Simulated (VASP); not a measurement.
Computed with PBEsol GGA, VASP's PBE PAW potentials (set 64) (plane waves; VASP).

A VASP calculation is set up with these files.

POSCAR:
```
Se
1
    1.6391838856    -2.8391414876    -0.0000000000
    1.6391838856     2.8391414876     0.0000000000
    0.0000000000    -0.0000000000     5.3503404898
Se
3
Direct
  0.0000000002   0.3366459178   0.6666670000
  0.6633540819   0.6633540819   0.0000000000
  0.3366459178   0.0000000002   0.3333330000
```

### KPOINTS
```
Automatic mesh
0
gamma
 11 11 6
```

INCAR:
```
# general
SYSTEM  = Se
PREC    = Accurate
ENCUT   = 500
LREAL   = F   # projection in real space or not
LASPH   = T

# electronic loop
EDIFF   = 1E-6
NELM    = 100
ALGO    = Normal   # blocked Davidson
LMAXMIX = 4   # l cut-off of mixed one-centre charges

# smearing
ISMEAR  = 1   # Methfessel-Paxton
SIGMA   = 0.1   # width (eV)

# functional
GGA     = PS   # PBEsol

# ions
IBRION  = 2
NSW     = 40
ISIF    = 3
EDIFFG  = -0.02   # ionic stop
PSTRESS = 450

# output
LWAVE   = F
LCHARG  = F
```

POTCAR, in this order: Se (PBE.64 set). Program: vasp_std.

Output

File OSZICAR:
```
...
DAV:  10    -0.100706457604E+02   -0.40362E-06   -0.74338E-07  1322   0.683E-03
   1 F= 0.39164665E+01 E0= 0.39160117E+01  d E =0.391647E+01
       N       E                     dE             d eps       ncg     rms          rms(c)
DAV:   1    -0.805662055006E+01    0.20140E+01   -0.59755E+01  2219   0.563E+01    0.107E+01
DAV:   2    -0.674588118497E+01    0.13107E+01   -0.17226E+00  2324   0.101E+01    0.539E+00
DAV:   3    -0.619725099498E+01    0.54863E+00   -0.11904E+00  2284   0.702E+00    0.106E+00
DAV:   4    -0.619983090452E+01   -0.25799E-02   -0.17084E-02  2389   0.103E+00    0.507E-01
DAV:   5    -0.620011897392E+01   -0.28807E-03   -0.17330E-03  2539   0.311E-01    0.613E-02
DAV:   6    -0.620012202286E+01   -0.30489E-05   -0.76527E-05  2580   0.658E-02    0.291E-02
DAV:   7    -0.620011428525E+01    0.77376E-05   -0.28569E-06  2444   0.148E-02    0.519E-03
DAV:   8    -0.620011400396E+01    0.28129E-06   -0.22618E-07  1327   0.334E-03
   2 F= 0.48693474E+01 E0= 0.48696672E+01  d E =0.952881E+00
       N       E                     dE             d eps       ncg     rms          rms(c)
DAV:   1    -0.103122569025E+02   -0.41121E+01   -0.26918E+01  2269   0.328E+01    0.655E+00
DAV:   2    -0.965362925499E+01    0.65863E+00   -0.82650E-01  2284   0.695E+00    0.347E+00
DAV:   3    -0.937544432167E+01    0.27818E+00   -0.70359E-01  2234   0.525E+00    0.123E+00
DAV:   4    -0.937636206334E+01   -0.91774E-03   -0.88285E-03  2479   0.720E-01    0.109E+00
DAV:   5    -0.937680109773E+01   -0.43903E-03   -0.69502E-04  2329   0.185E-01    0.682E-01
DAV:   6    -0.937671585663E+01    0.85241E-04   -0.29093E-04  2309   0.134E-01    0.234E-01
DAV:   7    -0.937671835889E+01   -0.25023E-05   -0.96428E-06  2554   0.261E-02    0.121E-01
DAV:   8    -0.937672145595E+01   -0.30971E-05   -0.17628E-06  1260   0.124E-02    0.613E-02
DAV:   9    -0.937672126276E+01    0.19319E-06   -0.36882E-07  1152   0.654E-03
   3 F= 0.37592197E+01 E0= 0.37591537E+01  d E =-.157247E+00
       N       E                     dE             d eps       ncg     rms          rms(c)
DAV:   1    -0.933491040059E+01    0.41811E-01   -0.10804E-02  2209   0.690E-01    0.123E-01
DAV:   2    -0.933465638644E+01    0.25401E-03   -0.32130E-04  2314   0.136E-01    0.638E-02
DAV:   3    -0.933455346680E+01    0.10292E-03   -0.26731E-04  2224   0.102E-01    0.172E-02
DAV:   4    -0.933455400301E+01   -0.53621E-06   -0.34207E-06  2408   0.143E-02
   4 F= 0.37586972E+01 E0= 0.37586485E+01  d E =-.157769E+00
       N       E                     dE             d eps       ncg     rms          rms(c)
DAV:   1    -0.931712772002E+01    0.17426E-01   -0.18100E-03  2209   0.282E-01    0.524E-02
DAV:   2    -0.931708449006E+01    0.43230E-04   -0.54088E-05  2324   0.559E-02    0.274E-02
DAV:   3    -0.931706761475E+01    0.16875E-04   -0.46193E-05  2204   0.423E-02    0.746E-03
DAV:   4    -0.931706772124E+01   -0.10649E-06   -0.56361E-07  1238   0.598E-03
   5 F= 0.37587061E+01 E0= 0.37586661E+01  d E =-.157760E+00
       N       E                     dE             d eps       ncg     rms          rms(c)
DAV:   1    -0.927142133119E+01    0.45646E-01   -0.69037E-01  2209   0.528E+00    0.539E-01
DAV:   2    -0.926793277787E+01    0.34886E-02   -0.18021E-02  2339   0.953E-01    0.261E-01
DAV:   3    -0.926587527837E+01    0.20575E-02   -0.37206E-03  2434   0.393E-01    0.553E-02
DAV:   4    -0.926588179528E+01   -0.65169E-05   -0.12653E-04  2479   0.811E-02    0.336E-02
DAV:   5    -0.926588447733E+01   -0.26821E-05   -0.47906E-06  2469   0.165E-02    0.293E-03
DAV:   6    -0.926588436621E+01    0.11112E-06   -0.76722E-08  1187   0.205E-03
   6 F= 0.37406009E+01 E0= 0.37404445E+01  d E =-.181052E-01
       N       E                     dE             d eps       ncg     rms          rms(c)
DAV:   1    -0.918176818308E+01    0.84116E-01   -0.25305E+00  2229   0.102E+01    0.967E-01
DAV:   2    -0.916706865881E+01    0.14700E-01   -0.67129E-02  2294   0.185E+00    0.492E-01
DAV:   3    -0.915888199460E+01    0.81867E-02   -0.15422E-02  2454   0.798E-01    0.103E-01
DAV:   4    -0.915892388597E+01   -0.41891E-04   -0.47355E-04  2479   0.158E-01    0.656E-02
DAV:   5    -0.915893307362E+01   -0.91877E-05   -0.12959E-05  2474   0.291E-02    0.582E-03
DAV:   6    -0.915893284997E+01    0.22365E-06   -0.18107E-07  1412   0.312E-03
   7 F= 0.37054478E+01 E0= 0.37052245E+01  d E =-.532583E-01
       N       E                     dE             d eps       ncg     rms          rms(c)
DAV:   1    -0.889355112056E+01    0.26538E+00   -0.10957E+01  2239   0.211E+01    0.195E+00
DAV:   2    -0.882303698392E+01    0.70514E-01   -0.30419E-01  2314   0.393E+00    0.102E+00
DAV:   3    -0.878474851542E+01    0.38288E-01   -0.76276E-02  2484   0.179E+00    0.207E-01
DAV:   4    -0.878501143615E+01   -0.26292E-03   -0.21758E-03  2394   0.344E-01    0.134E-01
DAV:   5    -0.878504319556E+01   -0.31759E-04   -0.36775E-05  2594   0.536E-02    0.108E-02
DAV:   6    -0.878504278183E+01    0.41372E-06   -0.53391E-07  1655   0.555E-03
   8 F= 0.37555713E+01 E0= 0.37559981E+01  d E =-.313487E-02
       N       E                     dE             d eps       ncg     rms          rms(c)
DAV:   1    -0.915696796870E+01   -0.37192E+00   -0.61809E+00  2214   0.158E+01    0.152E+00
DAV:   2    -0.911624649560E+01    0.40721E-01   -0.15977E-01  2329   0.293E+00    0.789E-01
DAV:   3    -0.909238644240E+01    0.23860E-01   -0.45795E-02  2409   0.136E+00    0.166E-01
DAV:   4    -0.909248775162E+01   -0.10131E-03   -0.13150E-03  2479   0.262E-01    0.111E-01
DAV:   5    -0.909250921237E+01   -0.21461E-04   -0.32935E-05  2444   0.465E-02    0.751E-03
DAV:   6    -0.909250936024E+01   -0.14787E-06   -0.15682E-07  1705   0.336E-03
   9 F= 0.36999081E+01 E0= 0.36998290E+01  d E =-.587980E-01
       N       E                     dE             d eps       ncg     rms          rms(c)
DAV:   1    -0.907079132711E+01    0.21718E-01   -0.54144E-02  2194   0.149E+00    0.142E-01
DAV:   2    -0.907043103190E+01    0.36030E-03   -0.14236E-03  2319   0.273E-01    0.734E-02
DAV:   3    -0.907023168704E+01    0.19934E-03   -0.39096E-04  2459   0.126E-01    0.154E-02
DAV:   4    -0.907023284404E+01   -0.11570E-05   -0.10835E-05  2454   0.240E-02    0.102E-02
DAV:   5    -0.907023305977E+01   -0.21574E-06   -0.25227E-07  1232   0.425E-03
  10 F= 0.36996002E+01 E0= 0.36996423E+01  d E =-.591059E-01
       N       E                     dE             d eps       ncg     rms          rms(c)
DAV:   1    -0.928248145516E+01   -0.21225E+00   -0.27323E-01  2189   0.347E+00    0.638E-01
DAV:   2    -0.927658324368E+01    0.58982E-02   -0.77262E-03  2314   0.682E-01    0.330E-01
DAV:   3    -0.927407063816E+01    0.25126E-02   -0.61623E-03  2209   0.491E-01    0.861E-02
DAV:   4    -0.927407952969E+01   -0.88915E-05   -0.72606E-05  2569   0.668E-02    0.590E-02
DAV:   5    -0.927408324894E+01   -0.37193E-05   -0.54917E-06  2364   0.183E-02    0.125E-02
DAV:   6    -0.927408307753E+01    0.17141E-06   -0.71157E-07  1197   0.581E-03
  11 F= 0.37059281E+01 E0= 0.37059090E+01  d E =0.632785E-02
       N       E                     dE             d eps       ncg     rms          rms(c)
DAV:   1    -0.911782982318E+01    0.15625E+00   -0.17685E-01  2194   0.282E+00    0.519E-01
DAV:   2    -0.911405736346E+01    0.37725E-02   -0.49494E-03  2294   0.547E-01    0.266E-01
DAV:   3    -0.911246127574E+01    0.15961E-02   -0.39066E-03  2194   0.391E-01    0.644E-02
DAV:   4    -0.911246766152E+01   -0.63858E-05   -0.47331E-05  2584   0.538E-02    0.415E-02
DAV:   5    -0.911247071675E+01   -0.30552E-05   -0.29989E-06  2169   0.139E-02    0.760E-03
DAV:   6    -0.911247084072E+01   -0.12397E-06   -0.44302E-07  1207   0.464E-03
  12 F= 0.36991767E+01 E0= 0.36992021E+01  d E =-.423537E-03
```

### OUTCAR
```
------------------------ aborting loop because EDIFF is reached ----------------------------------------
  FORCE on cell =-STRESS in cart. coord.  units (eV):
  Direction    XX          YY          ZZ          XY          YZ          ZX
  --------------------------------------------------------------------------------------
  Total       12.8130698     12.8128412     12.8056574      0.0000000     -0.0000000      0.0000000
  in kB      450.0499576    450.0419269    449.7896013      0.0000000     -0.0000000      0.0000000
  external PRESSURE =      -0.0395047 kB  Pullay stress =     450.0000000 kB
  volume of cell :       45.61
      direct lattice vectors                 reciprocal lattice vectors
     1.545420938 -2.676723702  0.000000000     0.323536447 -0.186795522 -0.000000000
     1.545420938  2.676723702 -0.000000000     0.323536447  0.186795522  0.000000000
     0.000000000 -0.000000000  5.513440833     0.000000000  0.000000000  0.181374940
 POSITION                                       TOTAL-FORCE (eV/Angst)
 -----------------------------------------------------------------------------------
      2.06228     -1.78151      3.67563        -0.006254     -0.010831      0.000000
      2.05712     -0.00000      5.51344         0.012507     -0.000000     -0.000000
      2.06228      1.78151      1.83781        -0.006254      0.010831     -0.000000
 -----------------------------------------------------------------------------------
    total drift:                               -0.000160     -0.000334      0.000011
  FREE ENERGIE OF THE ION-ELECTRON SYSTEM (eV)
  ---------------------------------------------------
  free  energy   TOTEN  =        -9.1124708407 eV

  energy  without entropy=       -9.1123944498  energy(sigma->0) =       -9.11244538
  enthalpy is  TOTEN    =         3.6991766855 eV   P V=       12.8116475262

 reached required accuracy - stopping structural energy minimisation
```
(Selected blocks of OUTCAR.)

**CONTCAR**
```
Se
   1.00000000000000
     1.5454209379243160   -2.6767237016631067    0.0000000000000000
     1.5454209379243160    2.6767237016631067   -0.0000000000000000
     0.0000000000000000   -0.0000000000000000    5.5134408334863636
  Se
     3
Direct
     0.9999999973853363    0.3344455469917924    0.6666669999999968
     0.6655544555228697    0.6655544555228697    1.0000000000000000
     0.3344455469917924    0.9999999973853363    0.3333330000000032
```

Energy and stress use the plane-wave basis of the starting cell.

The cell is that of trigonal Se, relaxed under an external pressure of 45 GPa. Its separate chains are gone: the atoms sit almost at x = 1/3, each with six nearly equally distant neighbours, and the result is a metal. Whether another phase is more stable at this pressure isn't tested. Symmetry was kept, so distortions that lower it aren't found.
